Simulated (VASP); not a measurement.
# Whole or split: adsorption on wurtzite SiC(10-10), part 3 of 3

Do small molecules bind whole or split on this face, and how strongly? Model: wurtzite SiC(10-10), 2 x 1, four double layers.

VASP 6.6.1, plane waves and PAW; the level of theory is named at each step.

So far: The starting structure; Relax the state, PBE; Potential of the state, PBE; Free molecule: CH3OH, PBE.

## (7) Other level, r2SCAN+rVV10

The geometry is held, and the energy is taken at another level.

Level: r2SCAN with rVV10; plane waves and PAW (Si, C, O, H).

System, named by how it was started: CH3OH split on wurtzite SiC(10-10), 2 x 1, four double layers. The cell holds 38 atoms: 16 Si, 17 C, 1 O and 4 H. Its edges and angles: a = 6.189 Å, b = 5.078 Å, c = 26.659 Å, α = 90.0°, β = 90.0°, γ = 90.0°. It derives from SiC. Vacuum lies along c.

INCAR

```
SYSTEM = Si16H4C17O
PREC = Normal
ENCUT = 400
EDIFF = 1E-05
NELM = 120
ISMEAR = 0
SIGMA = 0.05
LREAL = Auto
ALGO = Normal
METAGGA = R2SCAN
LUSE_VDW = .TRUE.
IVDW_NL = 2
BPARAM = 11.95
CPARAM = 0.0093
LASPH = .TRUE.
NBANDS = 100
LORBIT = 11
LWAVE = .FALSE.
LCHARG = .FALSE.
NCORE = 4
IDIPOL = 3
LDIPOL = .TRUE.
DIPOL = 0.5 0.5 0.469
ISYM = 0
```

POSCAR

```
Si16H4C17O
1.0
    6.1889120000      0.0000000000      0.0000000000
    0.0000000000      5.0782880000      0.0000000000
    0.0000000000      0.0000000000     26.6593494120
Si C O H
16 17 1 4
Selective dynamics
Direct
    0.0000000000      0.0000000000      0.2960797120  F F F
    0.9988645145      0.0161432092      0.4951823229  T T T
    0.5000000000      0.0000000000      0.2960797120  F F F
    0.4958521507      0.0165606786      0.4954225702  T T T
    0.2484809433      0.0136655203      0.3958290677  T T T
    0.2442245945      0.0187029628      0.5954404382  T T T
    0.7482920923      0.0132857016      0.3962116178  T T T
    0.7471721440      0.0399609084      0.5846738240  T T T
    0.9984108315      0.5151221531      0.3625084989  T T T
    0.9951531136      0.5105927913      0.5631299048  T T T
    0.4989378211      0.5151873299      0.3625072056  T T T
    0.4989166588      0.5114771523      0.5632147455  T T T
    0.2500000000      0.5000000000      0.2625720490  F F F
    0.2476817499      0.5135488299      0.4618779720  T T T
    0.7500000000      0.5000000000      0.2625720490  F F F
    0.7476047656      0.5130793681      0.4625978862  T T T
    0.0000000000      0.3770000000      0.2960797120  F F F
    0.9996029129      0.3900450515      0.4951111523  T T T
    0.5000000000      0.3770000000      0.2960797120  F F F
    0.4953936067      0.3904473196      0.4952014348  T T T
    0.2485594642      0.3875782501      0.3950327851  T T T
    0.2472956140      0.3852454839      0.5938224357  T T T
    0.7485078795      0.3876786117      0.3955582307  T T T
    0.7470050314      0.3821544849      0.5916417213  T T T
    0.9982086090      0.8863353060      0.3637340184  T T T
    0.9998670422      0.8840366697      0.5628531788  T T T
    0.4988056721      0.8863845477      0.3636990266  T T T
    0.4930504113      0.8850105636      0.5633683876  T T T
    0.2500000000      0.8770000000      0.2625720490  F F F
    0.2477201352      0.8883067287      0.4625555586  T T T
    0.7500000000      0.8770000000      0.2625720490  F F F
    0.7472884389      0.8888228765      0.4631758295  T T T
    0.3681294770      0.9985612479      0.6935538098  T T T
    0.2239530117      0.9180931547      0.6547544311  T T T
    0.2432900532      0.4582971057      0.6328674213  T T T
    0.2752257202      0.0175534769      0.7285652181  T T T
    0.4956986932      0.8494651102      0.6990641208  T T T
    0.4461199943      0.1891747988      0.6853310914  T T T
```

KPOINTS

```
Automatic mesh
0
Monkhorst-Pack
2 2 1
0 0 0
```

Potentials, in the order of the species: Si, C, O and H (PBE family, release 64).

Started as:

```sh
$ mpirun -np 4 vasp_std
```

The log of the run:

```text
[banner, memory and clock lines left out]
running    4 mpi-ranks, on    1 nodes
[...]
|                                                                             |
|               ----> ADVICE to this user running VASP <----                  |
|                                                                             |
|     You have switched on vdW-DFT.                                           |
|     This routine was written and supplied by Jiri Klimes. We recommend      |
|     that you carefully read and cite the following publications:            |
|       J. Klimes, D.R. Bowler, A. Michelides                                 |
|          J. Phys.: Cond Matt. 22 022201 (2010)                              |
|       J. Klimes, D.R. Bowler, A. Michelides                                 |
|          Phys. Rev. B. 83, 195131 (2011)                                    |
|     and references therein.                                                 |
|                                                                             |

[...]
DAV:  20    -0.330729184212E+03   -0.98690E-04   -0.10120E-04   424   0.266E-02    0.480E-03
Total rVV10 correction in eV:      2.9508008   164.6811573
DAV:  21    -0.330729305032E+03   -0.12082E-03   -0.67652E-05   440   0.236E-02    0.718E-03
Total rVV10 correction in eV:      2.9507120   164.6813203
DAV:  22    -0.330729413908E+03   -0.10888E-03   -0.26104E-05   392   0.156E-02    0.633E-03
Total rVV10 correction in eV:      2.9507295   164.6813168
DAV:  23    -0.330729518994E+03   -0.10509E-03   -0.19142E-05   400   0.159E-02    0.261E-03
Total rVV10 correction in eV:      2.9507331   164.6813097
DAV:  24    -0.330729562039E+03   -0.43045E-04   -0.49138E-06   336   0.781E-03    0.288E-03
Total rVV10 correction in eV:      2.9507438   164.6812906
DAV:  25    -0.330729597058E+03   -0.35019E-04   -0.24348E-06   320   0.569E-03    0.222E-03
Total rVV10 correction in eV:      2.9507520   164.6812765
DAV:  26    -0.330729614833E+03   -0.17776E-04   -0.15069E-06   336   0.502E-03    0.696E-04
Total rVV10 correction in eV:      2.9507567   164.6812721
DAV:  27    -0.330729619009E+03   -0.41761E-05   -0.11104E-06   336   0.390E-03
Total rVV10 correction in eV:      2.9507627   164.6812725
Total rVV10 correction in eV:      2.9507597   164.6812711
   1 F= -.33072962E+03 E0= -.33072962E+03  d E =-.202966E-14
```

Wall time 3.3 min (4 MPI ranks of Intel Xeon Platinum 8259CL at 2.50GHz (Skylake/Cascade Lake), shared host); peak memory 1.2 GiB; 13 min of CPU time.

OUTCAR, selected parts (step 7):

```text
  Total       -9.3328032    -19.8308626    -10.2527465      0.2551035     -2.4197827      0.9526864
  in kB      -17.8460254    -37.9202339    -19.6051253      0.4878046     -4.6270668      1.8217106
  external PRESSURE =     -25.1237949 kB  Pullay stress =       0.0000000 kB

 POSITION                                       TOTAL-FORCE (eV/Angst)
 -----------------------------------------------------------------------------------
      0.00000      0.00000      7.89329        -0.045442     -0.477435     -2.368184
      6.18188      0.08198     13.20124         0.025051     -0.025534      0.005901
      3.09446      0.00000      7.89329        -0.002704     -0.474956     -2.376105
      3.06879      0.08410     13.20764        -0.019789     -0.019548     -0.009021
      1.53783      0.06940     10.55255         0.003812     -0.020197     -0.016778
      1.51148      0.09498     15.87405        -0.042825     -0.077914      0.407591
      4.63111      0.06747     10.56274        -0.000335     -0.020556     -0.021407
      4.62418      0.20293     15.58702         0.014382      0.096203      0.084189
      6.17908      2.61594      9.66424         0.007148     -0.005722      0.006617
      6.15892      2.59294     15.01268        -0.007438     -0.002199      0.134187
      3.08788      2.61627      9.66421         0.001258     -0.007012      0.004056
      3.08775      2.59743     15.01494         0.021513     -0.021666      0.135194
      1.54723      2.53914      7.00000        -0.004477      2.555884      1.809284
      1.53288      2.60795     12.31337         0.001256     -0.004149      0.034494
[...]
-----------------------------------------------------------------------------------
    total drift:                               -0.008320     -0.023223      0.013261

  FREE ENERGIE OF THE ION-ELECTRON SYSTEM (eV)
  ---------------------------------------------------
  free  energy   TOTEN  =      -330.7296190095 eV

  energy  without entropy=     -330.7296190095  energy(sigma->0) =     -330.72961901

[... 2 parts as in an earlier step ...]

[... 1 further part left out ...]
[key lines of the parts left out:]
E-fermi :   0.4810
```

Read from the output:

- energy(sigma→0) of the program: -330.7296 eV

## (8) The energy by hand

For “CH3OH, split”, from the relaxed energies at PBE+D3(BJ): [-272.483 − (-238.756) − (1) × (-30.288)] = -3.44 eV.

## (9) The table

The other members went through these steps as far as the tables show, with one cutoff; 33 runs are not shown, of which 6 ended short or failed. The session took 18 core hours (wall time by ranks) on a shared machine.

Adsorption energy against the free molecule; static energies, no zero-point or thermal terms; gaps and levels are left out, since the shifted mesh misses the zone centre.

| state | from state | gas taken up (+) or given off (-) | energy, PBE+D3(BJ) (eV) | energy, r2SCAN+rVV10 (eV) |
| --- | --- | --- | --- | --- |
| clean |  |  |  |  |
| H2O, whole | clean | +1 H2O | -3.33 | -3.62 |
| H2O, split | clean | +1 H2O | -3.34 | -3.62 |
| HF, whole | clean | +1 HF | -3.77 | -4.09 |
| HF, split | clean | +1 HF | -3.78 | -4.10 |
| NH3, whole | clean | +1 NH3 | -2.79 | -3.00 |
| NH3, split | clean | +1 NH3 | -2.83 | -3.03 |
| CH3OH, whole | clean | +1 CH3OH | -3.45 |  |
| CH3OH, split | clean | +1 CH3OH | -3.44 |  |

A blank entry does not apply, was not run or did not finish.

| state | nearest pair between the added atoms and the rest | its distance (Å) | residual force where the relaxation ended short (eV/Å) |
| --- | --- | --- | --- |
| clean |  |  |  |
| H2O, whole | H-C | 1.11 | 0.08 |
| H2O, split | H-C | 1.10 |  |
| HF, whole | H-C | 1.10 |  |
| HF, split | H-C | 1.10 |  |
| NH3, whole | H-C | 1.10 |  |
| NH3, split | H-C | 1.10 |  |
| CH3OH, whole | H-C | 1.10 |  |
| CH3OH, split | H-C | 1.11 |  |

## (10) Summary of results

```json
{"H2O, whole": "binding -3.33 eV", "H2O, split": "binding -3.34 eV", "HF, whole": "binding -3.77 eV", "HF, split": "binding -3.78 eV", "NH3, whole": "binding -2.79 eV", "NH3, split": "binding -2.83 eV", "CH3OH, whole": "binding -3.45 eV", "CH3OH, split": "binding -3.44 eV"}
```

At PBE+D3(BJ), taking the lower tabled end of each molecule, HF binds most strongly (-3.78 eV) and, of those with both ends, NH3 least (-2.83 eV). For H2O, HF, NH3 and CH3OH both starts end within 0.05 eV of each other. The names give the start; a molecule may split or join in the relaxation. H2O, HF, NH3 and CH3OH started whole and ended with a hydrogen bound to the surface. r2SCAN+rVV10 on the same geometries moves the energies by -0.33 to -0.20 eV. Relaxations that ended short were kept, and marked by their residual force, under a picked 0.12 eV/Å. Energies that differ by a few hundredths of an eV are ties at this force threshold. One start was relaxed for each state, in a small cell at high coverage; entropy of the gases, which favours steps that give off gas, is left out.

[Lines on the potential files, build, host, timing and source positions are cut from VASP's logs without a mark.]

[Logs are printed without paths, hosts, clocks, repeated set-up lines and the standing remarks that a program may print on its own settings, such as how far it seeks lower states.]

[Hosts, paths, dates, database ids (printed as entryN), source tags and the programs' standing remarks are cut or masked in the printed files.]

[In band tables of VASP the shares of atoms and orbitals are scaled to a sum of 1 inside the atoms' spheres.]
